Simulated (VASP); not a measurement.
## How precision settings and SCF solver change a VASP run on Ba

How sensitive are energy, pressure and forces of Ba to the precision settings and SCF solver? The series runs use LDA. The precision settings tried: PREC = Low; PREC = Medium; PREC = Normal; PREC = Single; PREC = Accurate; LREAL = Auto; ADDGRID = .TRUE.; LASPH = .TRUE.. The SCF solver tried: ALGO = Normal; ALGO = Fast; ALGO = VeryFast; ALGO = All; ALGO = Damped; AMIX = 0.1, BMIX = 0.01; AMIX = 0.8; IMIX = 1, AMIX = 0.2. The start is a computed cell from the Materials Project.

Program: VASP 6.6.1. Level of theory: LDA; plane waves and PAW (Ba_sv). Results are calculated unless marked as measured.

The starting crystal is not the ambient structure of Ba; it is a model or a phase of other conditions.

## Step 1: The starting structure

The structure is orthorhombic, space group Cmcm (No. 63). Conventional cell: a = 7.184 Å, b = 5.034 Å, c = 7.190 Å, α = 90.00°, β = 90.00°, γ = 90.00°. Nearest to Ba lie 8 Ba at 4.37 to 4.41 Å.

Coordinates:

```xyz
2
Lattice="3.5918 -2.5169 0.0000 3.5918 2.5169 0.0000 0.0000 0.0000 7.1900" Properties=species:S:1:pos:R:3 pbc="T T T"
Ba    3.5918   -1.2422    1.7975
Ba    3.5918    1.2422    5.3925
```

## Step 2: Precision settings: PREC = Low

PREC sets the FFT grids, and LREAL, ADDGRID and LASPH trade speed for accuracy. LDA, the lowest rung, knows the local density alone.

INCAR

```
SYSTEM = Ba
PREC = Low
ENCUT = 400
EDIFF = 1E-06
NELM = 100
ISMEAR = -1
SIGMA = 0.05
LREAL = .FALSE.
ALGO = Normal
GGA = CA
NBANDS = 16
LORBIT = 11
LWAVE = .FALSE.
LCHARG = .FALSE.
KPAR = 2
ISIF = 2
```

POSCAR

```
Ba
1.0
    3.5917737300     -2.5169042300      0.0000000000
    3.5917737300      2.5169042300      0.0000000000
    0.0000000000      0.0000000000      7.1900451800
Ba
2
Direct
    0.7467739700      0.2532260300      0.2500000000
    0.2532260300      0.7467739700      0.7500000000
```

KPOINTS

```
Automatic mesh
0
Gamma
7 7 4
0 0 0
```

Potentials, in the order of the species: Ba_sv (PBE family, release 64).

Command:

```bash
mpirun -np 2 vasp_std
```

The log of the run:

```text
[banner, memory and clock lines left out]
running    2 mpi-ranks, on    1 nodes
 distrk:  each k-point on    1 cores,    2 groups
 distr:  one band on    1 cores,    1 groups

 POSCAR found type information on POSCAR Ba
 POSCAR found :  1 types and       2 ions
|                                                                             |
|               ----> ADVICE to this user running VASP <----                  |
|                                                                             |
|     You enforced a specific xc type in the INCAR file but a different       |
|     [... a line on the potential file left out ...]
|     I HOPE YOU KNOW WHAT YOU ARE DOING!                                     |
|                                                                             |

 LDA part: xc-table for (Slater(with rela. corr.)+CA(PZ))
 , standard interpolation
 POSCAR, INCAR and KPOINTS ok, starting setup
 FFT: planning ... GRIDC
 FFT: planning ... GRID_SOFT
 FFT: planning ... GRID
 WAVECAR not read
 entering main loop
       N       E                     dE             d eps       ncg     rms          rms(c)
DAV:   1     0.126501850252E+03    0.12650E+03   -0.73234E+03  1536   0.825E+02
DAV:   2     0.435021234746E+01   -0.12215E+03   -0.11977E+03  2232   0.185E+02
DAV:   3    -0.416548928187E+01   -0.85157E+01   -0.84797E+01  2200   0.515E+01
DAV:   4    -0.450124989157E+01   -0.33576E+00   -0.33538E+00  2320   0.771E+00
DAV:   5    -0.450484230326E+01   -0.35924E-02   -0.35924E-02  2136   0.785E-01    0.223E+00
DAV:   6    -0.450060175229E+01    0.42406E-02   -0.70201E-03  2080   0.714E-01    0.130E+00
DAV:   7    -0.449818971159E+01    0.24120E-02   -0.11927E-02  2112   0.921E-01    0.571E-02
DAV:   8    -0.449832045060E+01   -0.13074E-03   -0.45731E-04  2496   0.102E-01    0.149E-02
DAV:   9    -0.449832458404E+01   -0.41334E-05   -0.74610E-06  2136   0.179E-02    0.326E-03
DAV:  10    -0.449832443712E+01    0.14692E-06   -0.23323E-07  1600   0.253E-03
   1 F= -.44983244E+01 E0= -.44879123E+01  d E =-.208242E-01
```

Wall time 5.8 s (2 MPI ranks of Intel Xeon 6975P-C (Granite Rapids), shared host); peak memory 0.29 GiB; 9.5 s of CPU time.

The logs omit lines about the potential files and the build; timing stands in the text.

Parts of OUTCAR (step 2):

```text
ion  position               nearest neighbor table
   1  0.747  0.253  0.250-   2 4.37   2 4.37   2 4.41   2 4.41
   2  0.253  0.747  0.750-   1 4.37   1 4.37   1 4.41   1 4.41

  LATTYP: Found a base centered orthorhombic cell.
 ALAT       =     5.0338084600
 B/A-ratio  =     1.4270601508
 C/A-ratio  =     1.4283509667

 Subroutine GETGRP returns: Found  8 space group operations
 (whereof  4 operations were pure point group operations)

The static configuration has the point symmetry C_2h.
 The point group associated with its full space group is D_2h.

 Found     48 irreducible k-points:

   k-points           NKPTS =     48   k-points in BZ     NKDIM =     48   number of bands    NBANDS=     16

   dimension x,y,z NGX =    24 NGY =   24 NGZ =   36
   dimension x,y,z NGXF=    24 NGYF=   24 NGZF=   36

   ENCUT  =  400.0 eV  29.40 Ry    5.42 a.u.   7.15  7.15 11.73*2*pi/ulx,y,z

   NELECT =      20.0000    total number of electrons

 k-points in reciprocal lattice and weights: Automatic mesh
   0.00000000  0.00000000  0.00000000       0.005
   0.14285714  0.00000000  0.00000000       0.020
   0.28571429  0.00000000  0.00000000       0.020
   0.42857143  0.00000000  0.00000000       0.020
   0.14285714  0.14285714  0.00000000       0.010
   0.28571429  0.14285714  0.00000000       0.020
   0.42857143  0.14285714  0.00000000       0.020
  -0.42857143  0.14285714  0.00000000       0.020
  -0.28571429  0.14285714  0.00000000       0.020
[...]
0.42857143  0.42857143  0.50000000       0.010
  -0.42857143  0.42857143  0.50000000       0.010

 average (electrostatic) potential at core
       1 -39.5583       2 -39.5583

 E-fermi :   1.2968

 k-point     1 :       0.0000    0.0000    0.0000
  band No.  band energies     occupation
    ...
      6     -12.5246      2.00000
      7     -12.5245      2.00000
      8     -12.5238      2.00000
      9      -1.4195      2.00000
     10       0.4160      2.00000
     11       1.9879      0.00000
     12       2.5284      0.00000
     13       2.9916      0.00000
     14       3.0434      0.00000
     15       3.0519      0.00000
    ...

 k-point     2 :       0.1429    0.0000    0.0000
  band No.  band energies     occupation
    ...
      6     -12.5528      2.00000
      7     -12.5390      2.00000
      8     -12.5302      2.00000
      9      -1.1434      2.00000
     10       0.6956      1.99999
     11       1.9754      0.00000
     12       2.2913      0.00000
     13       2.8300      0.00000
     14       2.8894      0.00000
     15       3.3087      0.00000
    ...

 k-point     3 :       0.2857    0.0000    0.0000
  band No.  band energies     occupation
    ...
      6     -12.5834      2.00000
      7     -12.5770      2.00000
      8     -12.5454      2.00000
      9      -0.4205      2.00000
     10       1.2957      1.01100
     11       1.8279      0.00005
     12       1.9116      0.00001
     13       2.3881      0.00000
     14       2.4397      0.00000
     15       3.9606      0.00000
    ...

  Total       -1.1253761     -1.1211429     -1.1666032      0.0000000     -0.0000000      0.0000000
  in kB      -13.8698253    -13.8176533    -14.3779340      0.0000000     -0.0000000      0.0000000
  external PRESSURE =     -14.0218042 kB  Pullay stress =       0.0000000 kB

  energy-cutoff  :      400.00
  volume of cell :      130.00
      direct lattice vectors                 reciprocal lattice vectors
     3.591773730 -2.516904230  0.000000000     0.139206987 -0.198656744  0.000000000
     3.591773730  2.516904230  0.000000000     0.139206987  0.198656744  0.000000000
     0.000000000  0.000000000  7.190045180     0.000000000  0.000000000  0.139081184

 POSITION                                       TOTAL-FORCE (eV/Angst)
 -----------------------------------------------------------------------------------
      3.59177     -1.24221      1.79751         0.000000     -0.017091      0.000000
      3.59177      1.24221      5.39253         0.000000      0.017091     -0.000000
 -----------------------------------------------------------------------------------
    total drift:                               -0.000000     -0.000000     -0.000000

  FREE ENERGIE OF THE ION-ELECTRON SYSTEM (eV)
  ---------------------------------------------------
  free  energy   TOTEN  =        -4.4983244371 eV

  energy  without entropy=       -4.4775002428  energy(sigma->0) =       -4.48791234

 total charge
# of ion       s       p       d       tot
------------------------------------------
    1        2.067   5.522   0.269   7.858
    2        2.067   5.522   0.269   7.858
--------------------------------------------------
tot          4.134  11.044   0.538  15.716

[... 3 further parts left out ...]
```

The k-mesh is coarse for a metal. Harder data sets than Ba_sv exist (the GW ones), and pressures, volumes and forces can shift noticeably with them. The PAW data sets were made with PBE, though LDA sets exist; this is a small mismatch.

This step gave:

| Property | Result |
| --- | --- |
| SCF cycles | 10 |
| electrons | 20 |
| bands | 16 |
| irreducible k-points | 48 |
| symmetry operations | 8 |
| free energy (TOTEN) | -4.498 eV |
| energy at zero smearing | -4.488 eV |
| Fermi energy | 1.297 eV |
| pressure | -1.402 GPa |
| metallic, judged on the points sampled | yes |

The series starts at -2.2440 eV an atom and -1.40 GPa, after 10 cycles in 5.8 s.

## Step 3: Precision settings: PREC = Medium

Edit INCAR of step 2 so:

```diff
@@ -1,3 +1,3 @@
 SYSTEM = Ba
-PREC = Low
+PREC = Medium
 ENCUT = 400
```

POSCAR is that of step 2.

KPOINTS is that of step 2.

Command:

```bash
mpirun -np 2 vasp_std
```

The log of the run:

```text
[banner, memory and clock lines left out]
running    2 mpi-ranks, on    1 nodes
[...]
[... a notice as in an earlier step ...]

 LDA part: xc-table for (Slater(with rela. corr.)+CA(PZ))
 , standard interpolation
 POSCAR, INCAR and KPOINTS ok, starting setup
[...]
entering main loop
       N       E                     dE             d eps       ncg     rms          rms(c)
DAV:   1     0.126501719837E+03    0.12650E+03   -0.73234E+03  1536   0.825E+02
DAV:   2     0.434979081470E+01   -0.12215E+03   -0.11977E+03  2232   0.185E+02
DAV:   3    -0.416604268614E+01   -0.85158E+01   -0.84798E+01  2200   0.515E+01
DAV:   4    -0.450181790899E+01   -0.33578E+00   -0.33539E+00  2320   0.771E+00
[...]
DAV:   8    -0.449888378690E+01   -0.13076E-03   -0.45735E-04  2496   0.102E-01    0.148E-02
DAV:   9    -0.449888791669E+01   -0.41298E-05   -0.74549E-06  2152   0.179E-02    0.326E-03
DAV:  10    -0.449888777004E+01    0.14665E-06   -0.23258E-07  1576   0.253E-03
   1 F= -.44988878E+01 E0= -.44884760E+01  d E =-.208236E-01
```

The job ended after 7 s (2 MPI ranks; peak memory 0.3 GiB; 11 s of CPU time).

OUTCAR, selected parts (step 3):

```text
  Total       -1.1447221     -1.1360668     -1.1862279      0.0000000      0.0000000      0.0000000
  in kB      -14.1082578    -14.0015839    -14.6198008      0.0000000      0.0000000      0.0000000
  external PRESSURE =     -14.2432142 kB  Pullay stress =       0.0000000 kB

 POSITION                                       TOTAL-FORCE (eV/Angst)
 -----------------------------------------------------------------------------------
      3.59177     -1.24221      1.79751         0.000000     -0.019179      0.000000
      3.59177      1.24221      5.39253         0.000000      0.019179     -0.000000
 -----------------------------------------------------------------------------------
    total drift:                                0.000000     -0.000000     -0.000000

  FREE ENERGIE OF THE ION-ELECTRON SYSTEM (eV)
  ---------------------------------------------------
  free  energy   TOTEN  =        -4.4988877700 eV

  energy  without entropy=       -4.4780641336  energy(sigma->0) =       -4.48847595

[... 2 parts as in an earlier step ...]

[... 1 further part left out ...]
[key lines of the parts left out:]
E-fermi :   1.2968
```

Against the first of the series the energy moves by -0.28 meV an atom and the pressure by -0.02 GPa, after 10 cycles in 7 s.

## Step 4: Precision settings: PREC = Normal

Edit INCAR of step 3 so:

```diff
@@ -1,3 +1,3 @@
 SYSTEM = Ba
-PREC = Medium
+PREC = Normal
 ENCUT = 400
```

POSCAR is that of step 3.

KPOINTS is that of step 3.

Command:

```bash
mpirun -np 2 vasp_std
```

The log of the run:

```text
[... set-up lines as in an earlier step ...]
 entering main loop
       N       E                     dE             d eps       ncg     rms          rms(c)
DAV:   1     0.126501663564E+03    0.12650E+03   -0.73234E+03  1536   0.825E+02
DAV:   2     0.434962355049E+01   -0.12215E+03   -0.11977E+03  2232   0.185E+02
DAV:   3    -0.416626290178E+01   -0.85159E+01   -0.84799E+01  2200   0.515E+01
DAV:   4    -0.450204404579E+01   -0.33578E+00   -0.33540E+00  2320   0.771E+00
[...]
DAV:   8    -0.449910977298E+01   -0.13075E-03   -0.45729E-04  2496   0.102E-01    0.148E-02
DAV:   9    -0.449911390286E+01   -0.41299E-05   -0.74544E-06  2152   0.179E-02    0.326E-03
DAV:  10    -0.449911375610E+01    0.14676E-06   -0.23260E-07  1576   0.253E-03
   1 F= -.44991138E+01 E0= -.44887021E+01  d E =-.208233E-01
```

It took 6.2 s on 2 MPI ranks; peak memory 0.32 GiB.

OUTCAR, selected parts (step 4):

```text
  Total       -1.1375654     -1.1320907     -1.1880542      0.0000000      0.0000000      0.0000000
  in kB      -14.0200537    -13.9525804    -14.6423087      0.0000000      0.0000000      0.0000000
  external PRESSURE =     -14.2049809 kB  Pullay stress =       0.0000000 kB

 POSITION                                       TOTAL-FORCE (eV/Angst)
 -----------------------------------------------------------------------------------
      3.59177     -1.24221      1.79751         0.000000     -0.020657      0.000000
      3.59177      1.24221      5.39253         0.000000      0.020657     -0.000000
 -----------------------------------------------------------------------------------
    total drift:                               -0.000000     -0.000000     -0.000000

  FREE ENERGIE OF THE ION-ELECTRON SYSTEM (eV)
  ---------------------------------------------------
  free  energy   TOTEN  =        -4.4991137561 eV

  energy  without entropy=       -4.4782904886  energy(sigma->0) =       -4.48870212

[... 2 parts as in an earlier step ...]

[... 1 further part left out ...]
[key lines of the parts left out:]
E-fermi :   1.2968
```

Against the first of the series the energy moves by -0.39 meV an atom and the pressure by -0.02 GPa, after 10 cycles in 6.2 s.

## Step 5: Precision settings: PREC = Single

Edit INCAR of step 4 so:

```diff
@@ -1,3 +1,3 @@
 SYSTEM = Ba
-PREC = Normal
+PREC = Single
 ENCUT = 400
```

POSCAR is that of step 4.

KPOINTS is that of step 4.

Command:

```bash
mpirun -np 2 vasp_std
```

The log of the run:

```text
[... set-up lines as in an earlier step ...]
 entering main loop
       N       E                     dE             d eps       ncg     rms          rms(c)
DAV:   1     0.126501722710E+03    0.12650E+03   -0.73234E+03  1536   0.825E+02
DAV:   2     0.434980681668E+01   -0.12215E+03   -0.11977E+03  2232   0.185E+02
DAV:   3    -0.416602365803E+01   -0.85158E+01   -0.84798E+01  2200   0.515E+01
DAV:   4    -0.450179841587E+01   -0.33577E+00   -0.33539E+00  2320   0.771E+00
[...]
DAV:   8    -0.449886364765E+01   -0.13076E-03   -0.45736E-04  2496   0.102E-01    0.148E-02
DAV:   9    -0.449886777718E+01   -0.41295E-05   -0.74547E-06  2152   0.179E-02    0.326E-03
DAV:  10    -0.449886763043E+01    0.14675E-06   -0.23259E-07  1576   0.253E-03
   1 F= -.44988676E+01 E0= -.44884559E+01  d E =-.208235E-01
```

Wall time 11 s (2 MPI ranks); peak memory 0.3 GiB.

From OUTCAR (step 5):

```text
  Total       -1.1375519     -1.1391720     -1.1833060      0.0000000      0.0000000      0.0000000
  in kB      -14.0198872    -14.0398548    -14.5837888      0.0000000      0.0000000      0.0000000
  external PRESSURE =     -14.2145103 kB  Pullay stress =       0.0000000 kB

 POSITION                                       TOTAL-FORCE (eV/Angst)
 -----------------------------------------------------------------------------------
      3.59177     -1.24221      1.79751         0.000000     -0.019464     -0.000000
      3.59177      1.24221      5.39253         0.000000      0.019464      0.000000
 -----------------------------------------------------------------------------------
    total drift:                                0.000000      0.000000     -0.000000

  FREE ENERGIE OF THE ION-ELECTRON SYSTEM (eV)
  ---------------------------------------------------
  free  energy   TOTEN  =        -4.4988676304 eV

  energy  without entropy=       -4.4780441074  energy(sigma->0) =       -4.48845587

[... 2 parts as in an earlier step ...]

[... 1 further part left out ...]
[key lines of the parts left out:]
E-fermi :   1.2968
```

Against the first of the series the energy moves by -0.27 meV an atom and the pressure by -0.02 GPa, after 10 cycles in 11 s.

## Step 6: Precision settings: PREC = Accurate

Edit INCAR of step 5 so:

```diff
@@ -1,3 +1,3 @@
 SYSTEM = Ba
-PREC = Single
+PREC = Accurate
 ENCUT = 400
```

POSCAR is that of step 5.

KPOINTS is that of step 5.

Command:

```bash
mpirun -np 2 vasp_std
```

The log of the run:

```text
[... set-up lines as in an earlier step ...]
 entering main loop
       N       E                     dE             d eps       ncg     rms          rms(c)
DAV:   1     0.126501656613E+03    0.12650E+03   -0.73234E+03  1536   0.825E+02
DAV:   2     0.434960392979E+01   -0.12215E+03   -0.11977E+03  2232   0.185E+02
DAV:   3    -0.416628876899E+01   -0.85159E+01   -0.84799E+01  2200   0.515E+01
DAV:   4    -0.450207060819E+01   -0.33578E+00   -0.33540E+00  2320   0.771E+00
[...]
DAV:   8    -0.449913649382E+01   -0.13075E-03   -0.45728E-04  2496   0.102E-01    0.148E-02
DAV:   9    -0.449914062366E+01   -0.41298E-05   -0.74543E-06  2152   0.179E-02    0.326E-03
DAV:  10    -0.449914047683E+01    0.14683E-06   -0.23260E-07  1576   0.253E-03
   1 F= -.44991405E+01 E0= -.44887289E+01  d E =-.208232E-01
```

Elapsed: 12 s, on 2 MPI ranks; peak memory 0.35 GiB; 22 s of CPU time.

From OUTCAR (step 6):

```text
  Total       -1.1373458     -1.1322200     -1.1882463      0.0000000      0.0000000      0.0000000
  in kB      -14.0173479    -13.9541744    -14.6446767      0.0000000      0.0000000      0.0000000
  external PRESSURE =     -14.2053997 kB  Pullay stress =       0.0000000 kB

 POSITION                                       TOTAL-FORCE (eV/Angst)
 -----------------------------------------------------------------------------------
      3.59177     -1.24221      1.79751         0.000000     -0.021144     -0.000000
      3.59177      1.24221      5.39253         0.000000      0.021144      0.000000
 -----------------------------------------------------------------------------------
    total drift:                               -0.000000     -0.000000     -0.000000

  FREE ENERGIE OF THE ION-ELECTRON SYSTEM (eV)
  ---------------------------------------------------
  free  energy   TOTEN  =        -4.4991404768 eV

  energy  without entropy=       -4.4783172338  energy(sigma->0) =       -4.48872886

[... 2 parts as in an earlier step ...]

[... 1 further part left out ...]
[key lines of the parts left out:]
E-fermi :   1.2968
```

Against the first of the series the energy moves by -0.41 meV an atom and the pressure by -0.02 GPa, after 10 cycles in 12 s.

(Continued in part 2 of 3.)

[Lines on the potential files, build, host, timing and source positions are cut from VASP's logs without a mark.]

[Logs are printed without paths, hosts, clocks, repeated set-up lines and the standing remarks that a program may print on its own settings, such as how far it seeks lower states.]

[Hosts, paths, dates, database ids (printed as entryN), source tags and the programs' standing remarks are cut or masked in the printed files.]

[A measured line is paired with the nearest computed mode of its activity, which favours agreement.]

[In band tables of VASP the shares of atoms and orbitals are scaled to a sum of 1 inside the atoms' spheres.]
